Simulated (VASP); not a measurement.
# CaMg (F-43m) in VASP: a series of runs

Runs on CaMg. Level: r2SCAN. Tasks: single point.

Program: VASP 6.6.1. These are calculated values, not measurements. Logs are shortened: lines on timing, memory, paths and dates and some standing lists are left out, and cuts for length are marked.

### 1 The cell of the first run

It takes space group F-43m (No. 216, cubic). Conventional cell: a = 7.466 Å, b = 7.466 Å, c = 7.466 Å, α = 90.00°, β = 90.00°, γ = 90.00°. Within 4.3 Å of Ca (site symmetry -43m) lie 4 Mg at 3.23 Å. Within 4.3 Å of Mg (site symmetry -43m) lie 4 Ca at 3.23 Å.

### 2 Single point, r2SCAN

The input, POSCAR:

```
CaMg
1.0
    0.0000000000      3.7328550734      3.7328550734
    3.7328550734      0.0000000000      3.7328550734
    3.7328550734      3.7328550734      0.0000000000
Ca Mg
1 1
Direct
    0.0000000000      0.0000000000      0.0000000000
    0.2500000000      0.2500000000      0.2500000000
```

The input, INCAR.step1:

```
PREC = Accurate
ENCUT = 520
ISMEAR = 0
SIGMA = 0.05
LREAL = F
LASPH = T
NELM = 100
NBANDS = 13
GGA = PE
ALGO = Normal
EDIFF = 1E-4
LWAVE = T
LCHARG = F
```

The input, INCAR.step2:

```
PREC = Accurate
ENCUT = 520
EDIFF = 1E-6
ISMEAR = 0
SIGMA = 0.05
LREAL = F
LASPH = T
NELM = 100
ALGO = Normal
ISIF = 2
LWAVE = F
LCHARG = T
METAGGA = R2SCAN
LMIXTAU = T
LELF = T
LVHAR = T
NBANDS = 13
ISTART = 1
```

The input, KPOINTS:

```
Automatic mesh
0
Gamma
  6 6 6
```

Potentials or basis: VASP PAW PBE potentials, release 64 (Ca_sv, Mg).

On the command line:

```console
$ cat potpaw_PBE.64/Ca_sv/POTCAR potpaw_PBE.64/Mg/POTCAR > POTCAR
$ cp INCAR.step1 INCAR
$ mpirun -np 1 vasp_std > vasp.out
$ cp INCAR.step2 INCAR
$ mpirun -np 1 vasp_std > vasp.out
```

OUTCAR:

```text
PREC = Accurate
   ENCUT = 520
   EDIFF = 1E-6
   ISMEAR = 0
   LREAL = F
   LASPH = T
   NELM = 100
   ISIF = 2
   METAGGA = R2SCAN
   ISTART = 1

 ion  position               nearest neighbor table
   1  0.000  0.000  0.000-   2 3.23   2 3.23   2 3.23   2 3.23
   2  0.250  0.250  0.250-   1 3.23   1 3.23   1 3.23   1 3.23

  LATTYP: Found a face centered cubic cell.
 ALAT       =     7.4657101468

  Lattice vectors:

 A1 = (   0.0000000000,   3.7328550734,   3.7328550734)
 A2 = (   3.7328550734,   0.0000000000,   3.7328550734)
 A3 = (   3.7328550734,   3.7328550734,   0.0000000000)

Analysis of symmetry for initial positions (statically):
=====================================================================
 Subroutine PRICEL returns:
 Original cell was already a primitive cell.

 Routine SETGRP: Setting up the symmetry group for a
 face centered cubic supercell.

 Subroutine GETGRP returns: Found 24 space group operations
 (whereof 24 operations were pure point group operations)
 out of a pool of 48 trial point group operations.

The static configuration has the point symmetry T_d .

Analysis of symmetry for dynamics (positions and initial velocities):
=====================================================================
 Subroutine PRICEL returns:
 Original cell was already a primitive cell.

 Routine SETGRP: Setting up the symmetry group for a
 face centered cubic supercell.

 Subroutine GETGRP returns: Found 24 space group operations
 (whereof 24 operations were pure point group operations)
 out of a pool of 48 trial point group operations.

The dynamic configuration has the point symmetry T_d .

 Subroutine INISYM returns: Found 24 space group operations
 (whereof 24 operations are pure point group operations),
 and found     1 'primitive' translations

----------------------------------------------------------------------------------------

                                     Primitive cell

  volume of cell :     104.0288

  direct lattice vectors                    reciprocal lattice vectors
     0.000000000  3.732855073  3.732855073    -0.133945731  0.133945731  0.133945731
     3.732855073  0.000000000  3.732855073     0.133945731 -0.133945731  0.133945731
     3.732855073  3.732855073  0.000000000     0.133945731  0.133945731 -0.133945731

  length of vectors
     5.279054271  5.279054271  5.279054271     0.232000811  0.232000811  0.232000811

  position of ions in fractional coordinates (direct lattice)
     0.000000000  0.000000000  0.000000000
     0.250000000  0.250000000  0.250000000

  ion indices of the primitive-cell ions
   primitive index   ion index
                 1           1
                 2           2

----------------------------------------------------------------------------------------

 KPOINTS: Automatic mesh

Automatic generation of k-mesh.
 Grid dimensions read from file:
 generate k-points for:    6    6    6

 Generating k-lattice:

  Cartesian coordinates                     Fractional coordinates (reciprocal lattice)
    -0.022324288  0.022324288  0.022324288     0.166666667  0.000000000  0.000000000
     0.022324288 -0.022324288  0.022324288     0.000000000  0.166666667  0.000000000
     0.022324288  0.022324288 -0.022324288     0.000000000  0.000000000  0.166666667

  Length of vectors
     0.038666802  0.038666802  0.038666802

  Shift w.r.t. Gamma in fractional coordinates (k-lattice)
     0.000000000  0.000000000  0.000000000

 Subroutine IBZKPT returns following result:
 ===========================================

 Found     16 irreducible k-points:

 Following reciprocal coordinates:
            Coordinates               Weight
  0.000000  0.000000  0.000000      1.000000
  0.166667  0.000000  0.000000      8.000000
  0.333333  0.000000  0.000000      8.000000
  0.500000  0.000000  0.000000      4.000000
  0.166667  0.166667  0.000000      6.000000
  0.333333  0.166667  0.000000     24.000000
[... 8 lines left out ...]
 -0.333333  0.333333  0.166667     24.000000
 -0.333333  0.500000  0.166667     12.000000
   k-points           NKPTS =     16   k-points in BZ     NKDIM =     16   number of bands    NBANDS=     13
   number of dos      NEDOS =    301   number of ions     NIONS =      2
   total plane-waves  NPLWV =  64000
   dimension x,y,z NGX =    40 NGY =   40 NGZ =   40
   dimension x,y,z NGXF=    80 NGYF=   80 NGZF=   80
   ions per type =               1   1
   NGX,Y,Z   is equivalent  to a cutoff of  12.60, 12.60, 12.60 a.u.
   NGXF,Y,Z  is equivalent  to a cutoff of  25.19, 25.19, 25.19 a.u.
 SYSTEM =  unknown system
   PREC   = accura    normal or accurate (medium, high low for compatibility)
   ISTART =      1    job   : 0-new  1-cont  2-samecut
   ICHARG =      0    charge: 1-file 2-atom 10-const
   ISPIN  =      1    spin polarized calculation?
   LNONCOLLINEAR =      F non collinear calculations
   LSORBIT =      F    spin-orbit coupling
   LASPH  =      T    aspherical Exc in radial PAW
   ENCUT  =  520.0 eV  38.22 Ry    6.18 a.u.   9.82  9.82  9.82*2*pi/ulx,y,z
   NELM   =    100;   NELMIN=  2; NELMDL=  0     # of ELM steps
   EDIFF  = 0.1E-05   stopping-criterion for ELM
   LREAL  =      F    real-space projection
   EDIFFG = 0.1E-04   stopping-criterion for IOM
   NSW    =      0    number of steps for IOM
   IBRION =     -1    ionic relax: 0-MD 1-quasi-New 2-CG
   NFREE  =      0    steps in history (QN), initial steepest desc. (CG)
   ISIF   =      2    stress and relaxation
   ISYM   =      2    0-nonsym 1-usesym 2-fastsym
   POTIM  = 0.5000    time-step for ionic-motion
   TEBEG  =    0.0;   TEEND  =   0.0 temperature during run
   PSTRESS=    0.0 pullay stress
   NELECT =      12.0000    total number of electrons
   NUPDOWN=      -1.0000    fix difference up-down
   EMIN   =  10.00;   EMAX   =-10.00  energy-range for DOS
   EFERMI =   0.00;   METHOD = LEGACY
   ISMEAR =     0;   SIGMA  =   0.05  broadening in eV -4-tet -1-fermi 0-gaus
   EFERMI_NEDOS =   21; number of points for ismear=-14 and -15
   IALGO  =     38    algorithm
   IMIX   =      4    mixing-type and parameters
     AMIX     =   0.40;   BMIX     =  1.00
     AMIX_MAG =   1.60;   BMIX_MAG =  1.00
  volume/ion in A,a.u.               =      52.01       351.01
  Fermi-wavevector in a.u.,A,eV,Ry     =   0.796925  1.505970  8.640917  0.635089
  Thomas-Fermi vector in A             =   1.903543
   LORBIT       =      0    0 simple, 1 ext, 2 COOP (PROOUT), +10 PAW based schemes
   METAGGA = R2SCAN    functional components
   LHFCALC =     F    Hartree Fock is set to
   AEXX    =    0.0000 exact exchange contribution
   IVDW    =     0    specifies the selected vdW correction
   LEPSILON=     F    determine dielectric tensor
   LRPA    =     F    only Hartree local field effects (RPA)
 non-spin polarized calculation
 Gauss-broadening in eV      SIGMA  =   0.05
  energy-cutoff  :      520.00
  volume of cell :      104.03
 maximum number of plane-waves:      2822
   NGX = 19   NGY = 19   NGZ = 19

 number of electron      11.9999997 magnetization

 Free energy of the ion-electron system (eV)
  ---------------------------------------------------
  ext. energy  EPLUGINS =         0.00000000
  ---------------------------------------------------
  free energy    TOTEN  =        -9.48673298 eV

  energy without entropy =       -9.48366175  energy(sigma->0) =       -9.48519737

 E-fermi :   0.3508     XC(G=0):  -6.8355

 val. band max:        0.3398567997   @ k =  -0.3333   0.3333   0.1667
 cond. band min:       0.4372714084   @ k =  -0.1667   0.1667   0.0000
 fundamental gap:      0.0974146087
 Fermi energy:         0.3507759974

 k-point     1 :       0.0000    0.0000    0.0000
  band No.  band energies     occupation
      1     -44.1359      2.00000
      2     -24.2314      2.00000
      3     -24.2314      2.00000
      4     -24.2314      2.00000
      5      -3.9670      2.00000
      6       1.3081      0.00000
      7       1.3081      0.00000
      8       1.3081      0.00000
      9       2.6543      0.00000
     10       2.6543      0.00000
     11       5.2532      0.00000
     12       5.2533      0.00000
     13       5.3107      0.00000

 k-point     2 :       0.1667    0.0000    0.0000
  band No.  band energies     occupation
      1     -44.1358      2.00000
      2     -24.2326      2.00000
      3     -24.2316      2.00000
      4     -24.2316      2.00000
      5      -3.7379      2.00000
      6       0.8505      0.00000
      7       1.3598      0.00000
      8       1.3598      0.00000
      9       2.5910      0.00000
     10       2.5910      0.00000
     11       4.0421      0.00000
     12       5.0282      0.00000
     13       5.0282      0.00000

 k-point     3 :       0.3333    0.0000    0.0000
  band No.  band energies     occupation
      1     -44.1357      2.00000
      2     -24.2350      2.00000
      3     -24.2320      2.00000
      4     -24.2320      2.00000
      5      -3.1085      2.00000
      6      -0.2034      2.00000
      7       1.4108      0.00000
      8       1.4108      0.00000
      9       2.6590      0.00000
     10       2.6590      0.00000
     11       2.9683      0.00000
     12       4.4022      0.00000
     13       4.4022      0.00000

 k-point     4 :       0.5000    0.0000    0.0000
  band No.  band energies     occupation
      1     -44.1357      2.00000
      2     -24.2362      2.00000
      3     -24.2322      2.00000
      4     -24.2321      2.00000
      5      -2.5455      2.00000
      6      -0.9748      2.00000
      7       1.4039      0.00000
      8       1.4039      0.00000
      9       2.6284      0.00000
     10       2.8600      0.00000
     11       2.8600      0.00000
     12       3.9639      0.00000
     13       3.9639      0.00000

 k-point     5 :       0.1667    0.1667    0.0000
  band No.  band energies     occupation
      1     -44.1358      2.00000
      2     -24.2326      2.00000
      3     -24.2319      2.00000
      4     -24.2319      2.00000
      5      -3.6608      2.00000
      6       0.8903      0.00000
      7       1.3151      0.00000
      8       1.3151      0.00000
      9       2.3063      0.00000
     10       2.7635      0.00000
     11       4.4478      0.00000
     12       4.4568      0.00000
     13       4.4568      0.00000
[... 129 lines left out ...]
 k-point    14 :       0.5000    0.3333    0.1667
  band No.  band energies     occupation
      1     -44.1357      2.00000
      2     -24.2351      2.00000
      3     -24.2334      2.00000
      4     -24.2326      2.00000
      5      -2.5847      2.00000
      6      -0.1240      2.00000
      7       0.6588      0.00000
      8       1.2971      0.00000
      9       2.1038      0.00000
     10       2.6312      0.00000
     11       2.9809      0.00000
     12       3.5424      0.00000
     13       4.0432      0.00000

 k-point    15 :      -0.3333    0.3333    0.1667
  band No.  band energies     occupation
      1     -44.1357      2.00000
      2     -24.2353      2.00000
      3     -24.2340      2.00000
      4     -24.2329      2.00000
      5      -2.1133      2.00000
      6      -0.4623      2.00000
      7       0.3399      1.24256
      8       1.0864      0.00000
      9       2.0933      0.00000
     10       2.7544      0.00000
     11       2.8552      0.00000
     12       3.4992      0.00000
     13       3.8425      0.00000

 k-point    16 :      -0.3333    0.5000    0.1667
  band No.  band energies     occupation
      1     -44.1357      2.00000
      2     -24.2354      2.00000
      3     -24.2339      2.00000
      4     -24.2333      2.00000
      5      -1.9094      2.00000
      6      -0.4490      2.00000
      7       0.4736      0.00051
      8       0.6836      0.00000
      9       2.0065      0.00000
     10       2.7099      0.00000
     11       2.9591      0.00000
     12       3.2209      0.00000
     13       3.6755      0.00000

------------------------ aborting loop because EDIFF is reached ----------------------------------------

  FORCE on cell =-STRESS in cart. coord.  units (eV):
  Direction    XX          YY          ZZ          XY          YZ          ZX
  --------------------------------------------------------------------------------------
  -------------------------------------------------------------------------------------
  Total        0.0796516      0.0796516      0.0796516      0.0000000      0.0000000      0.0000000
  in kB        1.2267376      1.2267376      1.2267376      0.0000000      0.0000000      0.0000000
  external PRESSURE =       1.2267376 kB  Pullay stress =       0.0000000 kB

 VOLUME and BASIS-vectors are now :
 -----------------------------------------------------------------------------
  energy-cutoff  :      520.00
  volume of cell :      104.03
      direct lattice vectors                 reciprocal lattice vectors
     0.000000000  3.732855073  3.732855073    -0.133945731  0.133945731  0.133945731
     3.732855073  0.000000000  3.732855073     0.133945731 -0.133945731  0.133945731
     3.732855073  3.732855073  0.000000000     0.133945731  0.133945731 -0.133945731

 POSITION                                       TOTAL-FORCE (eV/Angst)
 -----------------------------------------------------------------------------------
      0.00000      0.00000      0.00000         0.000000      0.000000      0.000000
      1.86643      1.86643      1.86643        -0.000000     -0.000000     -0.000000
 -----------------------------------------------------------------------------------
    total drift:                                0.000001      0.000001      0.000001

  FREE ENERGIE OF THE ION-ELECTRON SYSTEM (eV)
  ---------------------------------------------------
  free  energy   TOTEN  =        -9.4867329845 eV

  energy  without entropy=       -9.4836617531  energy(sigma->0) =       -9.48519737
```

Wall time 78 s (1 thread of Intel Xeon Platinum 8375C at 2.90GHz (Ice Lake), shared host); peak memory 0.26 GiB.

What came out:

* Free energy: -9.4867 eV
* Pressure: 0.1 GPa
* Band gap on the k mesh: zero (bands 6 and 7 overlap by 1.36 eV)

Levels at points of the mesh, in eV from the Fermi level:
```
           k point  band 3  band 4  band 5  band 6  band 7  band 8  band 9  band 10
(0.00, 0.00, 0.00)  -24.58  -24.58   -4.32    0.96    0.96    0.96    2.30     2.30
(0.50, 0.00, 0.00)  -24.58  -24.58   -2.90   -1.33    1.05    1.05    2.28     2.51
(0.50, 0.50, 0.00)  -24.58  -24.58   -2.29   -1.12    0.86    1.10    1.10     1.89
```

Caveat: the PAW data sets were made with another functional, which shifts forces and pressure a little.

(Continued in part 2 of 2.)

The gap in the log of VASP goes by the Fermi energy; the results here count the filled bands.